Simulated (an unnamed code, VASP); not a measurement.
**Two plane-wave programs on NiSe2**

Contents of INCAR:

```
ALGO = Normal
EDIFF = 1E-6
ENCUT = 520
GGA = CA
ISIF = 2
ISMEAR = -1
LASPH = T
LCHARG = F
LREAL = F
LWAVE = F
NBANDS = 18
NELM = 80
PREC = Accurate
SIGMA = 0.02
```

File KPOINTS:

```
k-points
0
Gamma
  6 6 6
```

POSCAR

```
NiSe2
1.0
    0.0000000000      3.0028279541      3.0028279541
    3.0028279541      0.0000000000      3.0028279541
    3.0028279541      3.0028279541      0.0000000000
Ni Se
1 2
Direct
    0.0000000000      0.0000000000      0.0000000000
    0.2500000000      0.2500000000      0.2500000000
    0.7500000000      0.7500000000      0.7500000000
```

Input for the unnamed code:

```yaml
crystal:
  lattice:
    - [0.0, 3.0028279541, 3.0028279541]
    - [3.0028279541, 0.0, 3.0028279541]
    - [3.0028279541, 3.0028279541, 0.0]
  atoms:
    - { symbol: Ni, position: [0.0, 0.0, 0.0] }
    - { symbol: Se, position: [0.25, 0.25, 0.25] }
    - { symbol: Se, position: [0.75, 0.75, 0.75] }
kpoints:
  mp_grid: { grid: [6, 6, 6] }
hamiltonian:
  xc: lda
scf:
  occupations: { method: fermi_dirac, width: 0.02 }
  n_extra_bands: 4
output:
  forces: true
  stress: true
  eigenvalues: true
```

Alike in both runs: task single point; functional LDA; k mesh 6 × 6 × 6; occupations fermi-dirac, width 0.02 eV; no spin polarisation.

|  | VASP | unnamed code |
| --- | --- | --- |
| version | VASP 6.6.1 | unnamed code |
| potentials or method | VASP PAW LDA potentials, release 64 (Ni, Se) | plane waves |
| plane-wave cutoff (eV) | 520 | 420 |
| valence electrons in the cell | 22 | 50 |

VASP gave:

```
pressure (GPa) : -6.1
```

Task: Estimate the unnamed code's values.

Result: Pressure (GPa): -6.3.

The two sets of potentials don't hold the same shells in valence.

Caveats: the run has no spin polarisation. With open d or f shells a metallic result of LDA can be an artefact of self-interaction; +U or a hybrid may open a gap. Spin polarisation is off, so any magnetic state and its effect on volume and gap are missing.

Cost of the runs:

- unnamed code: 0.68 s of wall time on 4 threads (processor not recorded), started by `dft run input.yaml --threads 4 --pin off --max-ram 3686MiB --backend cpu --events-out ev --progress --plain --runs-dir out`.

Each time is that of a single run on a shared host, so it is rough. A run may also have computed things that aren't shown. The unnamed code was a development build. These times show the scale of the cost.
